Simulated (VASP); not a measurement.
Level of theory: r2SCAN meta-GGA, VASP's PBE PAW potentials (set 64) (plane waves; VASP 6.6.1).

A VASP calculation is set up with these files.

POSCAR:
```
PtSe2
1
    1.8667628906    -3.2333284161     0.0000000000
    1.8667628906     3.2333284161    -0.0000000000
   -0.0000000000    -0.0000000000     5.4057120760
Pt Se
1 2
Direct
  0.0000000000   0.0000000000   0.0000000000
  0.3333330000   0.6666670000   0.2434076416
  0.6666670000   0.3333330000   0.7565923584
```

### INCAR
```
! general
SYSTEM  = PtSe2
PREC    = Accurate
ENCUT   = 520
LREAL   = .False.
LASPH   = .True.

! electronic loop
EDIFF   = 1E-6
NELM    = 100
ALGO    = Normal
LMAXMIX = 6
LMIXTAU = .True.

! smearing
ISMEAR  = 0
SIGMA   = 0.05

! functional
METAGGA = R2SCAN

! ions
IBRION  = 2
NSW     = 60
ISIF    = 3
EDIFFG  = -0.02

! output
LWAVE   = .False.
LCHARG  = .False.
```

### KPOINTS
```
Automatic mesh
0
Gamma
6 6 4
0 0 0
```

POTCAR, in this order: Pt Se (PBE.64 set). Program: vasp_std.

The resulting files:

OSZICAR:
```
...
DAV:   2    -0.814865348830E+02    0.34802E-02   -0.27622E-02   783   0.180E+00    0.246E-01
DAV:   3    -0.814859930433E+02    0.54184E-03   -0.16094E-03   818   0.443E-01    0.107E-01
DAV:   4    -0.814857415262E+02    0.25152E-03   -0.14055E-03   741   0.223E-01    0.508E-02
DAV:   5    -0.814858036678E+02   -0.62142E-04   -0.19735E-04   748   0.120E-01    0.339E-02
DAV:   6    -0.814857533733E+02    0.50295E-04   -0.14009E-04   748   0.979E-02    0.168E-02
DAV:   7    -0.814858316978E+02   -0.78324E-04   -0.44399E-05   734   0.615E-02    0.210E-03
DAV:   8    -0.814858335118E+02   -0.18140E-05   -0.26992E-06   715   0.183E-02    0.208E-03
DAV:   9    -0.814858340787E+02   -0.56684E-06   -0.34131E-07   360   0.713E-03
   4 F= -.81485834E+02 E0= -.81485829E+02  d E =-.245540E-02
       N       E                     dE             d eps       ncg     rms          rms(c)
DAV:   1    -0.814947021090E+02   -0.88686E-02   -0.51387E-01   720   0.564E+00    0.681E-01
DAV:   2    -0.814882286225E+02    0.64735E-02   -0.51946E-02   783   0.247E+00    0.338E-01
DAV:   3    -0.814872153023E+02    0.10133E-02   -0.30376E-03   818   0.610E-01    0.147E-01
DAV:   4    -0.814867394667E+02    0.47584E-03   -0.26457E-03   741   0.305E-01    0.697E-02
DAV:   5    -0.814868585302E+02   -0.11906E-03   -0.38335E-04   748   0.167E-01    0.465E-02
DAV:   6    -0.814867646572E+02    0.93873E-04   -0.27008E-04   748   0.135E-01    0.231E-02
DAV:   7    -0.814869149658E+02   -0.15031E-03   -0.85371E-05   734   0.848E-02    0.289E-03
DAV:   8    -0.814869183072E+02   -0.33414E-05   -0.52727E-06   790   0.254E-02    0.285E-03
DAV:   9    -0.814869194187E+02   -0.11115E-05   -0.63237E-07   402   0.991E-03    0.838E-04
DAV:  10    -0.814869196225E+02   -0.20381E-06   -0.11249E-07   360   0.331E-03
   5 F= -.81486920E+02 E0= -.81486919E+02  d E =-.354094E-02
       N       E                     dE             d eps       ncg     rms          rms(c)
DAV:   1    -0.814967767006E+02   -0.98573E-02   -0.43387E-01   720   0.493E+00    0.585E-01
DAV:   2    -0.814899893657E+02    0.67873E-02   -0.38541E-02   783   0.212E+00    0.288E-01
DAV:   3    -0.814890935398E+02    0.89583E-03   -0.26151E-03   846   0.556E-01    0.128E-01
DAV:   4    -0.814887792518E+02    0.31429E-03   -0.23123E-03   769   0.312E-01    0.448E-02
DAV:   5    -0.814888930470E+02   -0.11380E-03   -0.31769E-04   755   0.156E-01    0.331E-02
DAV:   6    -0.814888737515E+02    0.19296E-04   -0.15103E-04   741   0.109E-01    0.160E-02
DAV:   7    -0.814889489890E+02   -0.75237E-04   -0.35617E-05   741   0.547E-02    0.498E-03
DAV:   8    -0.814889535942E+02   -0.46052E-05   -0.61223E-06   818   0.223E-02    0.199E-03
DAV:   9    -0.814889530352E+02    0.55895E-06   -0.12508E-06   528   0.124E-02
   6 F= -.81488953E+02 E0= -.81488953E+02  d E =-.203341E-02
       N       E                     dE             d eps       ncg     rms          rms(c)
DAV:   1    -0.815614811818E+02   -0.72528E-01   -0.38236E+00   720   0.146E+01    0.177E+00
DAV:   2    -0.815024687008E+02    0.59012E-01   -0.33485E-01   797   0.625E+00    0.861E-01
DAV:   3    -0.814945062461E+02    0.79625E-02   -0.22346E-02   853   0.163E+00    0.394E-01
DAV:   4    -0.814915564941E+02    0.29498E-02   -0.20914E-02   783   0.937E-01    0.133E-01
DAV:   5    -0.814926500225E+02   -0.10935E-02   -0.29229E-03   769   0.470E-01    0.984E-02
DAV:   6    -0.814923547413E+02    0.29528E-03   -0.15060E-03   734   0.347E-01    0.478E-02
DAV:   7    -0.814931920647E+02   -0.83732E-03   -0.35273E-04   734   0.173E-01    0.152E-02
DAV:   8    -0.814932383495E+02   -0.46285E-04   -0.55865E-05   846   0.650E-02    0.614E-03
DAV:   9    -0.814932352436E+02    0.31059E-05   -0.12477E-05   720   0.400E-02    0.544E-03
DAV:  10    -0.814932432336E+02   -0.79900E-05   -0.40894E-06   741   0.242E-02    0.149E-03
DAV:  11    -0.814932424164E+02    0.81718E-06   -0.79289E-07   465   0.933E-03
   7 F= -.81493242E+02 E0= -.81493242E+02  d E =-.632279E-02
       N       E                     dE             d eps       ncg     rms          rms(c)
DAV:   1    -0.817504984286E+02   -0.25726E+00   -0.14600E+01   720   0.285E+01    0.356E+00
DAV:   2    -0.815313099145E+02    0.21919E+00   -0.12422E+00   804   0.120E+01    0.169E+00
DAV:   3    -0.815006548767E+02    0.30655E-01   -0.80978E-02   846   0.311E+00    0.811E-01
DAV:   4    -0.814883851349E+02    0.12270E-01   -0.81613E-02   762   0.184E+00    0.262E-01
DAV:   5    -0.814928743107E+02   -0.44892E-02   -0.11407E-02   811   0.930E-01    0.195E-01
DAV:   6    -0.814912583796E+02    0.16159E-02   -0.62909E-03   755   0.724E-01    0.943E-02
DAV:   7    -0.814951407911E+02   -0.38824E-02   -0.15698E-03   727   0.370E-01    0.300E-02
DAV:   8    -0.814953191705E+02   -0.17838E-03   -0.20374E-04   860   0.121E-01    0.124E-02
DAV:   9    -0.814953007289E+02    0.18442E-04   -0.61994E-05   734   0.911E-02    0.111E-02
DAV:  10    -0.814953439309E+02   -0.43202E-04   -0.24203E-05   727   0.595E-02    0.305E-03
DAV:  11    -0.814953434381E+02    0.49276E-06   -0.35992E-06   694   0.203E-02
   8 F= -.81495343E+02 E0= -.81495343E+02  d E =-.842382E-02
       N       E                     dE             d eps       ncg     rms          rms(c)
DAV:   1    -0.815177421124E+02   -0.22398E-01   -0.12336E+00   720   0.823E+00    0.951E-01
DAV:   2    -0.814983771398E+02    0.19365E-01   -0.10384E-01   797   0.351E+00    0.457E-01
DAV:   3    -0.814959244695E+02    0.24527E-02   -0.71437E-03   853   0.925E-01    0.204E-01
DAV:   4    -0.814950142588E+02    0.91021E-03   -0.64452E-03   776   0.519E-01    0.762E-02
DAV:   5    -0.814953526609E+02   -0.33840E-03   -0.86267E-04   790   0.263E-01    0.560E-02
DAV:   6    -0.814953099290E+02    0.42732E-04   -0.40767E-04   734   0.184E-01    0.264E-02
DAV:   7    -0.814955250128E+02   -0.21508E-03   -0.10616E-04   734   0.968E-02    0.826E-03
DAV:   8    -0.814955355265E+02   -0.10514E-04   -0.17915E-05   853   0.400E-02    0.317E-03
DAV:   9    -0.814955388645E+02   -0.33381E-05   -0.37564E-06   727   0.209E-02    0.261E-03
DAV:  10    -0.814955386640E+02    0.20052E-06   -0.82618E-07   451   0.107E-02
   9 F= -.81495539E+02 E0= -.81495539E+02  d E =-.861904E-02
       N       E                     dE             d eps       ncg     rms          rms(c)
DAV:   1    -0.814925879446E+02    0.29509E-02   -0.16674E+00   720   0.891E+00    0.892E-01
DAV:   2    -0.814910637541E+02    0.15242E-02   -0.63681E-02   874   0.197E+00    0.468E-01
DAV:   3    -0.814895725140E+02    0.14912E-02   -0.71248E-03   832   0.690E-01    0.222E-01
DAV:   4    -0.814893587187E+02    0.21380E-03   -0.23087E-03   853   0.417E-01    0.957E-02
DAV:   5    -0.814894389272E+02   -0.80209E-04   -0.18562E-04   755   0.127E-01    0.445E-02
DAV:   6    -0.814894231253E+02    0.15802E-04   -0.16833E-04   846   0.106E-01    0.133E-02
DAV:   7    -0.814894827296E+02   -0.59604E-04   -0.50221E-05   776   0.665E-02    0.692E-03
DAV:   8    -0.814894836521E+02   -0.92248E-06   -0.27776E-06   633   0.175E-02
  10 F= -.81489484E+02 E0= -.81489484E+02  d E =0.605501E-02
       N       E                     dE             d eps       ncg     rms          rms(c)
DAV:   1    -0.814981589390E+02   -0.86762E-02   -0.10824E+00   734   0.717E+00    0.699E-01
DAV:   2    -0.814969812589E+02    0.11777E-02   -0.42334E-02   853   0.160E+00    0.396E-01
DAV:   3    -0.814960561199E+02    0.92514E-03   -0.44305E-03   846   0.554E-01    0.195E-01
DAV:   4    -0.814958438353E+02    0.21228E-03   -0.16786E-03   853   0.352E-01    0.824E-02
DAV:   5    -0.814958843272E+02   -0.40492E-04   -0.13522E-04   762   0.106E-01    0.379E-02
DAV:   6    -0.814958698150E+02    0.14512E-04   -0.10999E-04   832   0.838E-02    0.114E-02
DAV:   7    -0.814959062989E+02   -0.36484E-04   -0.33245E-05   769   0.525E-02    0.561E-03
DAV:   8    -0.814959070891E+02   -0.79015E-06   -0.19580E-06   584   0.148E-02
  11 F= -.81495907E+02 E0= -.81495907E+02  d E =-.368425E-03
```

File OUTCAR:
```
------------------------ aborting loop because EDIFF is reached ----------------------------------------
  FORCE on cell =-STRESS in cart. coord.  units (eV):
  Direction    XX          YY          ZZ          XY          YZ          ZX
  --------------------------------------------------------------------------------------
  Total        0.0399575      0.0399575     -0.0117534      0.0000000     -0.0000000      0.0000000
  in kB        0.9300792      0.9300793     -0.2735817      0.0000000     -0.0000000      0.0000000
  external PRESSURE =       0.5288589 kB  Pullay stress =       0.0000000 kB
  volume of cell :       68.83
      direct lattice vectors                 reciprocal lattice vectors
     1.859728889 -3.221145164 -0.000000000     0.268856393 -0.155224299  0.000000000
     1.859728889  3.221145164  0.000000000     0.268856393  0.155224299  0.000000000
    -0.000000000 -0.000000000  5.745114004    -0.000000000 -0.000000000  0.174060950
 POSITION                                       TOTAL-FORCE (eV/Angst)
 -----------------------------------------------------------------------------------
      0.00000      0.00000      0.00000         0.000000      0.000000      0.000000
      1.85973      1.07372      1.31150         0.000000      0.000000     -0.015912
      1.85973     -1.07372      4.43362        -0.000000     -0.000000      0.015912
 -----------------------------------------------------------------------------------
    total drift:                               -0.000000      0.000000      0.000000
  FREE ENERGIE OF THE ION-ELECTRON SYSTEM (eV)
  ---------------------------------------------------
  free  energy   TOTEN  =       -81.4959070891 eV

  energy  without entropy=      -81.4959070891  energy(sigma->0) =      -81.49590709

 reached required accuracy - stopping structural energy minimisation
```
(Selected blocks of OUTCAR.)

File CONTCAR:
```
PtSe2
   1.00000000000000
     1.8597288885085410   -3.2211451642094850   -0.0000000000000000
     1.8597288885085410    3.2211451642094850    0.0000000000000000
    -0.0000000000000001   -0.0000000000000001    5.7451140043622368
  Pt              Se
     1     2
Direct
     0.0000000000000000    0.0000000000000000    0.0000000000000000
     0.3333330000000032    0.6666669999999968    0.2282801290875561
     0.6666669999999968    0.3333330000000032    0.7717198709124440
```

### OUTCAR
```
 val. band max:        4.4977246667   @ k =   0.0000   0.0000   0.0000

 cond. band min:       5.2675224350   @ k =   0.3333   0.3333   0.0000


 Fermi energy:         4.7461717724

 k-point     1 :       0.0000    0.0000    0.0000
  band No.  band energies     occupation
      1     -10.8706      2.00000
      2      -8.6861      2.00000
      3      -1.9658      2.00000
      4      -1.4916      2.00000
      5      -1.4916      2.00000
      6       0.8133      2.00000
      7       0.8133      2.00000
      8       2.2292      2.00000
      9       3.8323      2.00000
     10       3.8323      2.00000
     11       4.4977      2.00000
     12       6.7876      0.00000
     13       6.7877      0.00000
     14       9.2853      0.00000
     15       9.6178      0.00000

 k-point     2 :       0.1667    0.0000    0.0000
  band No.  band energies     occupation
      1     -10.5653      2.00000
      2      -8.7434      2.00000
      3      -1.6427      2.00000
      4      -1.3897      2.00000
      5      -1.3112      2.00000
      6       0.3378      2.00000
      7       0.6348      2.00000
      8       1.7175      2.00000
      9       3.2423      2.00000
     10       3.6729      2.00000
     11       4.3224      2.00000
     12       5.9290      0.00000
     13       6.6273      0.00000
     14      10.5150      0.00000
     15      10.8035      0.00000

 k-point     3 :       0.3333    0.0000    0.0000
  band No.  band energies     occupation
      1      -9.8160      2.00000
      2      -8.8859      2.00000
      3      -1.7015      2.00000
      4      -1.0289      2.00000
      5      -0.7485      2.00000
      6      -0.4942      2.00000
      7       0.6793      2.00000
      8       1.3387      2.00000
      9       2.3467      2.00000
     10       2.7950      2.00000
     11       2.9949      2.00000
     12       6.0085      0.00000
     13       6.7858      0.00000
     14       9.6029      0.00000
     15      11.5357      0.00000
...
```

Energy and stress use the plane-wave basis of the starting cell. Unless said otherwise, spin-orbit coupling is left out, though it shifts the bands of the heavy elements here.

The compound is PtSe2 in the 1T layered structure. This run relaxes it. Symmetry was kept, so distortions that lower it aren't found. The start is the result of an earlier pass. The band edges are taken from the 6×6×4 mesh alone, which misses the true edges, so the gap between them is too wide. No dispersion correction is added, so the layers are bound too weakly and c comes out too long. It still grew from 5.41 to 5.75 Å in this pass, so c isn't settled, though the run stops as converged. The gap belongs to this stretched cell: real bulk PtSe2 is a semimetal.
